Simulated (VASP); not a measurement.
Computed with PBE GGA, VASP's PBE PAW potentials (set 64) (plane waves; VASP 6.6.1).

Input for VASP

INCAR:
```
SYSTEM = Cd5Hg3Te8
PREC = Accurate
ENCUT = 400
EDIFF = 1E-6
NELM = 100
ALGO = Normal
LREAL = Auto
LASPH = .TRUE.
ISMEAR = 0
SIGMA = 0.05
GGA = PE
LMAXMIX = 6
LWAVE = .TRUE.
LCHARG = .FALSE.
```

**POSCAR**
```
Cd5Hg3Te8
9.3649820
  0.0004443051   0.7071066821   0.7071066821
  0.7075509872   0.0000000000   0.7075509872
  0.7075509872   0.7075509872   0.0000000000
Hg Te Cd
3 8 5
Cart
  0.7075464572   0.7075555174   0.0000145248
  1.0613119561   0.7075555174   0.3537800238
  0.7075464572   0.3537900184   0.3537800238
  0.1769721631   0.1780267902   0.1768033306
  0.5295241971   0.5305788242   0.1768033306
  0.5303436489   0.1772073384   0.5309828320
  0.8845231503   0.5305788242   0.5318022838
  0.1778645340   0.5296864532   0.5297479067
  0.5309222760   0.8841796984   0.5304042048
  0.5315785742   0.5296864532   0.8834619468
  0.8854155212   0.8835234003   0.8834619468
  0.3544494633   1.0606525111   0.7068770175
  1.4150993099   1.0611192939   1.0613291453
  1.0615336678   0.7075536517   1.0613291453
  1.0613019273   1.0613510343   0.7075755407
  0.7075483227   0.7075536517   0.7073438003
```

### KPOINTS
```
Automatic mesh
0
Gamma
2 2 2
0 0 0
```

POTCAR, in this order: Hg Te Cd (PBE.64 set). Program: vasp_std.

The run wrote:

**OUTCAR**
```
 ion  position               nearest neighbor table
   1  0.000  0.000  1.000-   6 2.87   4 2.88   5 2.88   8 2.88
   2  0.000  0.500  1.000-   6 2.87   7 2.88   4 2.88  10 2.88
   3  0.000  0.500  0.500-   6 2.87   7 2.88   5 2.88  11 2.88
   4  0.126  0.124  0.126-  13 2.86  12 2.86   1 2.88   2 2.88
   5  0.126  0.124  0.624-  14 2.86  12 2.86   1 2.88   3 2.88
   6  0.126  0.625  0.125-  15 2.86   2 2.87   3 2.87   1 2.87
   7  0.126  0.626  0.624-  16 2.86  12 2.86   3 2.88   2 2.88
   8  0.624  0.126  0.125-  15 2.86  14 2.87  13 2.87   1 2.88
   9  0.625  0.125  0.625-  12 2.86  13 2.87  16 2.87  14 2.87
  10  0.624  0.625  0.125-  15 2.86  13 2.87  16 2.87   2 2.88
  11  0.624  0.625  0.626-  15 2.86  14 2.87  16 2.87   3 2.88
  12  1.000  0.000  0.500-   9 2.86   7 2.86   4 2.86   5 2.86
  13  0.500  1.000  1.000-   4 2.86  10 2.87   8 2.87   9 2.87
  14  0.500  1.000  0.500-   5 2.86   8 2.87  11 2.87   9 2.87
  15  0.501  0.500  1.000-   8 2.86  11 2.86  10 2.86   6 2.86
  16  0.500  0.500  0.500-   7 2.86  10 2.87  11 2.87   9 2.87
  LATTYP: Found a trigonal (rhomboedric) cell.
 ALAT       =     9.3649816125
 COS(alpha) =     0.4993715591
 Subroutine PRICEL returns:
 Original cell was already a primitive cell.
 Subroutine GETGRP returns: Found  6 space group operations
The static configuration has the point symmetry C_1h.
 The point group associated with its full space group is C_3v.
...
```

OSZICAR:
```
       N       E                     dE             d eps       ncg     rms          rms(c)
DAV:   1     0.844091855182E+03    0.84409E+03   -0.54932E+04   688   0.118E+03
DAV:   2     0.189890252234E+02   -0.82510E+03   -0.79491E+03   758   0.305E+02
DAV:   3    -0.351524232268E+02   -0.54141E+02   -0.53460E+02   776   0.765E+01
DAV:   4    -0.362661912243E+02   -0.11138E+01   -0.11087E+01   792   0.945E+00
DAV:   5    -0.362852356616E+02   -0.19044E-01   -0.19024E-01   762   0.133E+00    0.159E+01
DAV:   6    -0.344552533869E+02    0.18300E+01   -0.44439E+00   744   0.113E+01    0.133E+01
DAV:   7    -0.344077331475E+02    0.47520E-01   -0.16537E+00   718   0.345E+00    0.542E+00
DAV:   8    -0.344044885442E+02    0.32446E-02   -0.13059E-01   726   0.195E+00    0.157E+00
DAV:   9    -0.344061091927E+02   -0.16206E-02   -0.13135E-02   706   0.599E-01    0.564E-01
DAV:  10    -0.344060638962E+02    0.45296E-04   -0.25155E-03   732   0.192E-01    0.223E-01
DAV:  11    -0.344062208136E+02   -0.15692E-03   -0.99130E-04   744   0.112E-01    0.447E-02
DAV:  12    -0.344062772032E+02   -0.56390E-04   -0.89596E-05   718   0.337E-02    0.329E-02
DAV:  13    -0.344063019344E+02   -0.24731E-04   -0.23621E-05   700   0.218E-02    0.207E-02
DAV:  14    -0.344063101522E+02   -0.82178E-05   -0.17556E-05   690   0.150E-02    0.119E-02
DAV:  15    -0.344063101679E+02   -0.15765E-07   -0.19079E-06   498   0.429E-03
   1 F= -.34406310E+02 E0= -.34401486E+02  d E =-.964753E-02
```

### OUTCAR
```
------------------------ aborting loop because EDIFF is reached ----------------------------------------
  FORCE on cell =-STRESS in cart. coord.  units (eV):
  Direction    XX          YY          ZZ          XY          YZ          ZX
  --------------------------------------------------------------------------------------
  Total        1.2520906      1.2520906      1.2520906     -0.0550092      0.0550092     -0.0550092
  in kB        3.4508933      3.4508933      3.4508933     -0.1516112      0.1516112     -0.1516112
  external PRESSURE =       3.4508933 kB  Pullay stress =       0.0000000 kB
  volume of cell :      581.32
      direct lattice vectors                 reciprocal lattice vectors
     0.004160909  6.622041350  6.622041350    -0.075529147  0.075529147  0.075529147
     6.626202259  0.000000000  6.626202259     0.075481719 -0.075481719  0.075434290
     6.626202259  6.626202259  0.000000000     0.075481719  0.075434290 -0.075481719
 POSITION                                       TOTAL-FORCE (eV/Angst)
 -----------------------------------------------------------------------------------
      6.62616      6.62624      0.00014        -0.005004      0.005004      0.006381
      9.93917      6.62624      3.31314        -0.006381      0.005004      0.005004
      6.62616      3.31324      3.31314        -0.005004      0.006381      0.005004
      1.65734      1.66722      1.65576         0.003750     -0.015986     -0.003750
      4.95898      4.96886      1.65576         0.015986     -0.003750     -0.003750
      4.96666      1.65954      4.97264        -0.000420      0.000420      0.000420
      8.28354      4.96886      4.98032         0.003750     -0.003750     -0.015986
      1.66570      4.96050      4.96108         0.002135     -0.002135     -0.000728
      4.97208      8.28033      4.96723         0.005373     -0.005373     -0.005373
      4.97822      4.96050      8.27361         0.000728     -0.002135     -0.002135
      8.29190      8.27418      8.27361         0.002135     -0.000728     -0.002135
      3.31941      9.93299      6.61989        -0.004731      0.004731      0.004731
     13.25238      9.93736      9.93933        -0.002806      0.005430      0.002806
      9.94124      6.62623      9.93933        -0.005430      0.002806      0.002806
      9.93907      9.93953      6.62643        -0.001276      0.001276      0.001276
      6.62618      6.62623      6.62426        -0.002806      0.002806      0.005430
 -----------------------------------------------------------------------------------
    total drift:                               -0.001967      0.001962      0.001962
  FREE ENERGIE OF THE ION-ELECTRON SYSTEM (eV)
  ---------------------------------------------------
  free  energy   TOTEN  =       -34.4063101679 eV

  energy  without entropy=      -34.3966626401  energy(sigma->0) =      -34.40148640
```
(Selected blocks of OUTCAR.)
